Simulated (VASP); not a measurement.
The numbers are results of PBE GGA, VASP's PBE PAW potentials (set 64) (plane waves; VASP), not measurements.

VASP input:

### POSCAR
```
Ho
11.112520
  0.1623338865  -0.2811705443   0.0000000000
  0.1623338865   0.2811705443   0.0000000000
  0.0000000000   0.0000000000   0.4999999859
Ho
2
Cart
  0.1623338865   0.0937237022   0.1249999965
  0.1623338865  -0.0937237022   0.3749999894
```

### KPOINTS
```
k-points along high-symmetry lines
10
Line-mode
Reciprocal
  0.000000   0.000000   0.000000 ! GAMMA
 -0.000000   0.500000   0.000000 ! M

 -0.000000   0.500000   0.000000 ! M
 -0.333333   0.666667   0.000000 ! K

 -0.333333   0.666667   0.000000 ! K
  0.000000   0.000000   0.000000 ! GAMMA

  0.000000   0.000000   0.000000 ! GAMMA
  0.000000   0.000000   0.500000 ! A

  0.000000   0.000000   0.500000 ! A
 -0.000000   0.500000   0.500000 ! L

 -0.000000   0.500000   0.500000 ! L
 -0.333333   0.666667   0.500000 ! H

 -0.333333   0.666667   0.500000 ! H
  0.000000   0.000000   0.500000 ! A

 -0.000000   0.500000   0.500000 ! L
 -0.000000   0.500000   0.000000 ! M

 -0.333333   0.666667   0.500000 ! H
 -0.333333   0.666667   0.000000 ! K
```

### INCAR
```
ENCUT = 400   ! plane-wave cut-off (eV)
ISMEAR = 0
LREAL = F   ! projection in real space or not
LCHARG = F
ICHARG = 11   ! fixed density
LASPH = T   ! aspherical one-centre terms
GGA = PE   ! PBE
LMAXMIX = 6   ! l cut-off of mixed one-centre charges
LORBIT = 11   ! lm-projected
ALGO = Normal   ! blocked Davidson
EDIFF = 1E-7   ! SCF stop (eV)
PREC = Accurate
NELM = 100   ! most electronic steps
LWAVE = F
SYSTEM = Ho
SIGMA = 0.05
```

POTCAR, in this order: Ho_3 (PBE.64 set). Program: vasp_std. Read from the step before: CHGCAR.

Output of the run:

OSZICAR:
```
       N       E                     dE             d eps       ncg     rms          rms(c)
DAV:   1     0.569734941915E+02    0.56973E+02   -0.76721E+03  2780   0.108E+03
DAV:   2    -0.557634114296E+01   -0.62550E+02   -0.60918E+02  3454   0.455E+02
DAV:   3    -0.916998239279E+01   -0.35936E+01   -0.33435E+01  3942   0.739E+01
DAV:   4    -0.931838869914E+01   -0.14841E+00   -0.14176E+00  4103   0.102E+01
DAV:   5    -0.932177010097E+01   -0.33814E-02   -0.33430E-02  3912   0.160E+00
DAV:   6    -0.932188999220E+01   -0.11989E-03   -0.11968E-03  4086   0.232E-01
DAV:   7    -0.932189454397E+01   -0.45518E-05   -0.45510E-05  3910   0.401E-02
DAV:   8    -0.932189479679E+01   -0.25282E-06   -0.25235E-06  3358   0.704E-03
DAV:   9    -0.932189481095E+01   -0.14159E-07   -0.14102E-07  2520   0.193E-03
   1 F= -.93218948E+01 E0= -.93193986E+01  d E =-.499242E-02
```

**OUTCAR**
```
 val. band max:        2.9740641315   @ k =  -0.1481   0.2963   0.0000

 cond. band min:       3.0696279389   @ k =   0.0000   0.5000   0.5000



 k-point     1 :       0.0000    0.0000    0.0000
  band No.  band energies     occupation
      1     -21.3659      2.00000
      2     -20.8396      2.00000
      3     -20.8396      2.00000
      4     -20.7285      2.00000
      5     -20.7285      2.00000
      6     -20.6717      2.00000
      7      -2.3184      2.00000
      8       0.8027      2.00000
      9       4.2045      0.00000
     10       4.8163      0.00000
     11       4.8166      0.00000
     12       5.3565      0.00000
     13       5.5615      0.00000

 k-point     2 :       0.0000    0.0556    0.0000
  band No.  band energies     occupation
      1     -21.3597      2.00000
      2     -20.8514      2.00000
      3     -20.8438      2.00000
      4     -20.7412      2.00000
      5     -20.7298      2.00000
      6     -20.6749      2.00000
      7      -2.2459      2.00000
      8       0.8729      2.00000
      9       4.1172      0.00000
     10       4.6126      0.00000
     11       4.8856      0.00000
     12       5.5009      0.00000
     13       5.6200      0.00000

 k-point     3 :       0.0000    0.1111    0.0000
  band No.  band energies     occupation
      1     -21.3416      2.00000
      2     -20.8854      2.00000
      3     -20.8558      2.00000
      4     -20.7773      2.00000
      5     -20.7340      2.00000
      6     -20.6845      2.00000
      7      -2.0324      2.00000
      8       1.0747      2.00000
      9       3.8761      0.00000
     10       4.2302      0.00000
     11       5.0918      0.00000
     12       5.2318      0.00000
     13       5.6725      0.00000

 k-point     4 :       0.0000    0.1667    0.0000
  band No.  band energies     occupation
      1     -21.3125      2.00000
      2     -20.9376      2.00000
      3     -20.8737      2.00000
      4     -20.8315      2.00000
...
```

The 4f electrons are frozen in the core of the lanthanide potential, so 4f levels and their magnetism are missing. Ho is a metal: bands cross the Fermi level, and the "val. band max" and "cond. band min" in the output are only the nearest levels below and above it at the k-points of this path, not the edges of a gap. The density is held fixed in this step, so its total energy and stress have no physical meaning.

The crystal is elemental Ho in the hcp structure, run without spin polarisation. It was relaxed first.
